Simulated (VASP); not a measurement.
These are LDA (Ceperley-Alder, Perdew-Zunger), VASP's LDA PAW potentials (set 64) (plane waves; VASP) values and carry that method's errors.

VASP ran on this input.

**INCAR**
```
# general
SYSTEM  = SnS2
PREC    = Accurate
ENCUT   = 480   # plane-wave cut-off (eV)
LREAL   = .False.
LASPH   = .True.   # aspherical one-centre terms

# electronic loop
EDIFF   = 1E-6   # SCF stop (eV)
NELM    = 100
ALGO    = Normal   # blocked Davidson
LMAXMIX = 4

# smearing
ISMEAR  = 0
SIGMA   = 0.05

# ions
IBRION  = 2   # conjugate gradients
NSW     = 60   # most ionic steps
ISIF    = 3   # ions, shape and volume
EDIFFG  = -0.02

# output
LWAVE   = .False.
LCHARG  = .False.
```

File KPOINTS:
```
kpoints
0
G
  6 6 4
0 0 0
```

**POSCAR**
```
SnS2
1.0
  3.6378229168   0.0000000000   0.0000000000
 -1.8189114584   3.1504473338   0.0000000000
  0.0000000000   0.0000000000   5.7618073330
Sn S
1 2
Cartesian
 -1.8189114584   3.1504473338   0.0000000000
 -0.0000018189   2.1002992727   1.4613896396
  1.8189132773   1.0501480611   4.3004176934
```

POTCAR, in this order: Sn_d S (LDA.64 set). Program: vasp_std.

Output of the run:

File OUTCAR:
```
 ion  position               nearest neighbor table
   1  0.000  0.000  0.000-   2 2.56   3 2.56   3 2.56   2 2.56   3 2.56   2 2.56
   2  0.333  0.667  0.254-   1 2.56   1 2.56   1 2.56
   3  0.667  0.333  0.746-   1 2.56   1 2.56   1 2.56
  LATTYP: Found a hexagonal cell.
 ALAT       =     3.6378229168
 C/A-ratio  =     1.5838614096
 Subroutine PRICEL returns:
 Original cell was already a primitive cell.
 Subroutine GETGRP returns: Found 12 space group operations
The static configuration has the point symmetry D_3d.
The dynamic configuration has the point symmetry D_3d.
 Subroutine INISYM returns: Found 12 space group operations
 Subroutine IBZKPT returns following result:
 Found     24 irreducible k-points:

 Following reciprocal coordinates:
            Coordinates               Weight
  0.000000  0.000000  0.000000      1.000000
  0.166667  0.000000  0.000000      6.000000
  0.333333  0.000000  0.000000      6.000000
  0.500000  0.000000  0.000000      3.000000
  0.166667  0.166667  0.000000      6.000000
  0.333333  0.166667  0.000000     12.000000
  0.333333  0.333333  0.000000      2.000000
  0.000000  0.000000  0.250000      2.000000
  0.166667  0.000000  0.250000      6.000000
  0.000000  0.166667  0.250000      6.000000
  0.333333  0.000000  0.250000      6.000000
  0.000000  0.333333  0.250000      6.000000
  0.500000  0.000000  0.250000      6.000000
  0.166667  0.166667  0.250000     12.000000
  0.333333  0.166667  0.250000     12.000000
 -0.166667  0.500000  0.250000     12.000000
  0.333333  0.333333  0.250000      4.000000
  0.000000  0.000000  0.500000      1.000000
  0.166667  0.000000  0.500000      6.000000
  0.333333  0.000000  0.500000      6.000000
  0.500000  0.000000  0.500000      3.000000
  0.166667  0.166667  0.500000      6.000000
...
```

**OSZICAR**
```
       N       E                     dE             d eps       ncg     rms          rms(c)
DAV:   1     0.195798381320E+03    0.19580E+03   -0.12303E+04   824   0.174E+03
DAV:   2     0.706275477186E+01   -0.18874E+03   -0.18515E+03   884   0.403E+02
DAV:   3    -0.148439767565E+02   -0.21907E+02   -0.21134E+02  1040   0.123E+02
DAV:   4    -0.155737812815E+02   -0.72980E+00   -0.72884E+00  1042   0.232E+01
DAV:   5    -0.155910880718E+02   -0.17307E-01   -0.17305E-01  1207   0.378E+00    0.884E+00
DAV:   6    -0.151157295106E+02    0.47536E+00   -0.11302E+00  1232   0.122E+01    0.622E+00
DAV:   7    -0.150695667648E+02    0.46163E-01   -0.27234E-01  1080   0.361E+00    0.176E+00
DAV:   8    -0.150648513541E+02    0.47154E-02   -0.25541E-02  1063   0.171E+00    0.595E-01
DAV:   9    -0.150644786228E+02    0.37273E-03   -0.18326E-03  1008   0.352E-01    0.135E-01
DAV:  10    -0.150644709302E+02    0.76926E-05   -0.28565E-04  1154   0.136E-01    0.715E-02
DAV:  11    -0.150644714528E+02   -0.52259E-06   -0.26931E-05   979   0.349E-02    0.116E-02
DAV:  12    -0.150644710767E+02    0.37607E-06   -0.18243E-06   851   0.112E-02
   1 F= -.15064471E+02 E0= -.15064471E+02  d E =-.150645E+02
       N       E                     dE             d eps       ncg     rms          rms(c)
DAV:   1    -0.150668702719E+02   -0.23988E-02   -0.59732E-02  1031   0.372E+00    0.266E-01
DAV:   2    -0.150652792496E+02    0.15910E-02   -0.37837E-03  1070   0.985E-01    0.122E-01
DAV:   3    -0.150648526908E+02    0.42656E-03   -0.13832E-03  1073   0.609E-01    0.339E-02
DAV:   4    -0.150648445226E+02    0.81682E-05   -0.86915E-05   922   0.879E-02    0.187E-02
DAV:   5    -0.150648390269E+02    0.54957E-05   -0.58955E-06  1237   0.375E-02    0.705E-03
DAV:   6    -0.150648388251E+02    0.20175E-06   -0.63438E-07   472   0.930E-03
   2 F= -.15064839E+02 E0= -.15064839E+02  d E =-.367748E-03
       N       E                     dE             d eps       ncg     rms          rms(c)
DAV:   1    -0.150652541030E+02   -0.41508E-03   -0.10520E-02  1031   0.156E+00    0.111E-01
DAV:   2    -0.150649743569E+02    0.27975E-03   -0.66358E-04  1062   0.413E-01    0.510E-02
DAV:   3    -0.150648992651E+02    0.75092E-04   -0.24376E-04  1054   0.255E-01    0.142E-02
DAV:   4    -0.150648978240E+02    0.14412E-05   -0.15404E-05   952   0.370E-02    0.776E-03
DAV:   5    -0.150648968172E+02    0.10067E-05   -0.64597E-07   503   0.156E-02    0.227E-03
DAV:   6    -0.150648968037E+02    0.13572E-07   -0.42375E-07   429   0.675E-03
   3 F= -.15064897E+02 E0= -.15064897E+02  d E =-.425727E-03
       N       E                     dE             d eps       ncg     rms          rms(c)
DAV:   1    -0.150662966525E+02   -0.13998E-02   -0.42051E-02  1030   0.313E+00    0.223E-01
DAV:   2    -0.150651756236E+02    0.11210E-02   -0.26626E-03  1061   0.828E-01    0.102E-01
DAV:   3    -0.150648746943E+02    0.30093E-03   -0.97591E-04  1052   0.512E-01    0.285E-02
DAV:   4    -0.150648689131E+02    0.57812E-05   -0.61692E-05   957   0.740E-02    0.156E-02
DAV:   5    -0.150648650418E+02    0.38713E-05   -0.40974E-06  1111   0.313E-02    0.604E-03
DAV:   6    -0.150648648925E+02    0.14929E-06   -0.45540E-07   487   0.789E-03
   4 F= -.15064865E+02 E0= -.15064865E+02  d E =-.393816E-03
       N       E                     dE             d eps       ncg     rms          rms(c)
DAV:   1    -0.150657027956E+02   -0.83775E-03   -0.23513E-02  1032   0.235E+00    0.166E-01
DAV:   2    -0.150650781595E+02    0.62464E-03   -0.14842E-03  1060   0.617E-01    0.764E-02
DAV:   3    -0.150649097768E+02    0.16838E-03   -0.54683E-04  1052   0.382E-01    0.211E-02
DAV:   4    -0.150649065359E+02    0.32408E-05   -0.34531E-05   928   0.554E-02    0.115E-02
DAV:   5    -0.150649043752E+02    0.21608E-05   -0.22015E-06   921   0.233E-02    0.449E-03
DAV:   6    -0.150649042944E+02    0.80774E-07   -0.31194E-07   437   0.633E-03
   5 F= -.15064904E+02 E0= -.15064904E+02  d E =-.433218E-03
       N       E                     dE             d eps       ncg     rms          rms(c)
DAV:   1    -0.150650470781E+02   -0.14270E-03   -0.25431E-02   816   0.814E-01    0.639E-02
DAV:   2    -0.150651544320E+02   -0.10735E-03   -0.13962E-03  1056   0.253E-01    0.216E-02
DAV:   3    -0.150651467775E+02    0.76545E-05   -0.23809E-05  1047   0.532E-02    0.161E-02
DAV:   4    -0.150651449356E+02    0.18418E-05   -0.10819E-05  1075   0.288E-02    0.824E-03
DAV:   5    -0.150651449501E+02   -0.14460E-07   -0.11981E-06   581   0.112E-02
   6 F= -.15065145E+02 E0= -.15065145E+02  d E =-.240656E-03
       N       E                     dE             d eps       ncg     rms          rms(c)
DAV:   1    -0.150651615476E+02   -0.16612E-04   -0.21985E-03   824   0.240E-01    0.203E-02
DAV:   2    -0.150651708912E+02   -0.93437E-05   -0.12134E-04  1065   0.739E-02    0.597E-03
DAV:   3    -0.150651702430E+02    0.64818E-06   -0.20157E-06   814   0.158E-02
   7 F= -.15065170E+02 E0= -.15065170E+02  d E =-.265949E-03
       N       E                     dE             d eps       ncg     rms          rms(c)
DAV:   1    -0.150651352720E+02    0.35619E-04   -0.87574E-03   816   0.477E-01    0.381E-02
DAV:   2    -0.150651710433E+02   -0.35771E-04   -0.47349E-04  1065   0.148E-01    0.133E-02
DAV:   3    -0.150651683647E+02    0.26786E-05   -0.83867E-06  1010   0.319E-02    0.997E-03
DAV:   4    -0.150651677439E+02    0.62081E-06   -0.38336E-06   904   0.176E-02
   8 F= -.15065168E+02 E0= -.15065168E+02  d E =-.263449E-03
       N       E                     dE             d eps       ncg     rms          rms(c)
DAV:   1    -0.150651683170E+02    0.47648E-07   -0.24063E-03   816   0.253E-01    0.188E-02
DAV:   2    -0.150651786574E+02   -0.10340E-04   -0.13346E-04  1055   0.787E-02    0.696E-03
DAV:   3    -0.150651779431E+02    0.71435E-06   -0.20446E-06   805   0.160E-02
   9 F= -.15065178E+02 E0= -.15065178E+02  d E =-.273649E-03
       N       E                     dE             d eps       ncg     rms          rms(c)
DAV:   1    -0.150660805573E+02   -0.90190E-03   -0.40757E-02   896   0.196E+00    0.162E-01
DAV:   2    -0.150656095820E+02    0.47098E-03   -0.27646E-03  1020   0.649E-01    0.880E-02
DAV:   3    -0.150654164757E+02    0.19311E-03   -0.37203E-04  1072   0.276E-01    0.405E-02
DAV:   4    -0.150653893692E+02    0.27106E-04   -0.66516E-05  1194   0.100E-01    0.148E-02
DAV:   5    -0.150653874875E+02    0.18817E-05   -0.78074E-06  1092   0.278E-02    0.666E-03
DAV:   6    -0.150653872152E+02    0.27233E-06   -0.73283E-07   444   0.102E-02
  10 F= -.15065387E+02 E0= -.15065387E+02  d E =-.209272E-03
       N       E                     dE             d eps       ncg     rms          rms(c)
DAV:   1    -0.150722246439E+02   -0.68372E-02   -0.36634E-01   904   0.584E+00    0.487E-01
DAV:   2    -0.150678424117E+02    0.43822E-02   -0.24614E-02   995   0.190E+00    0.263E-01
DAV:   3    -0.150660911364E+02    0.17513E-02   -0.34642E-03  1092   0.836E-01    0.119E-01
DAV:   4    -0.150658574468E+02    0.23369E-03   -0.56613E-04  1186   0.291E-01    0.462E-02
DAV:   5    -0.150658402561E+02    0.17191E-04   -0.66500E-05  1285   0.830E-02    0.213E-02
DAV:   6    -0.150658377636E+02    0.24926E-05   -0.81224E-06   973   0.322E-02    0.274E-03
DAV:   7    -0.150658377721E+02   -0.84947E-08   -0.12151E-06   482   0.114E-02
  11 F= -.15065838E+02 E0= -.15065838E+02  d E =-.659829E-03
```

**OUTCAR**
```
------------------------ aborting loop because EDIFF is reached ----------------------------------------
  FORCE on cell =-STRESS in cart. coord.  units (eV):
  Direction    XX          YY          ZZ          XY          YZ          ZX
  --------------------------------------------------------------------------------------
  Total       -0.0065192     -0.0065192     -0.0321402      0.0000000      0.0000000      0.0000000
  in kB       -0.1599927     -0.1599927     -0.7887750      0.0000000      0.0000000      0.0000000
  external PRESSURE =      -0.3695868 kB  Pullay stress =       0.0000000 kB
  volume of cell :       65.28
      direct lattice vectors                 reciprocal lattice vectors
     3.632928117 -0.000000000  0.000000000     0.275260057  0.158921454  0.000000000
    -1.816464058  3.146208311 -0.000000000     0.000000000  0.317842908  0.000000000
    -0.000000000 -0.000000000  5.711657359     0.000000000  0.000000000  0.175080530
  FREE ENERGIE OF THE ION-ELECTRON SYSTEM (eV)
  ---------------------------------------------------
  free  energy   TOTEN  =       -15.0658377721 eV

  energy  without entropy=      -15.0658377721  energy(sigma->0) =      -15.06583777

 reached required accuracy - stopping structural energy minimisation
```
(Selected blocks of OUTCAR.)

**CONTCAR**
```
SnS2
   1.00000000000000
     3.6329281166075851   -0.0000000000000000    0.0000000000000000
    -1.8164640583037925    3.1462083113683437   -0.0000000000000001
    -0.0000000000000000   -0.0000000000000001    5.7116573588913351
  Sn              S
     1     2
Direct
     0.0000000000000000    1.0000000000000000    0.0000000000000000
     0.3333330000000032    0.6666669999999968    0.2565950736276143
     0.6666669999999968    0.3333330000000032    0.7434049263723856
```

The compound is SnS2 in the 1T layered structure. This run relaxes it. Symmetry was kept, so distortions that lower it aren't found. The start is the result of an earlier pass.
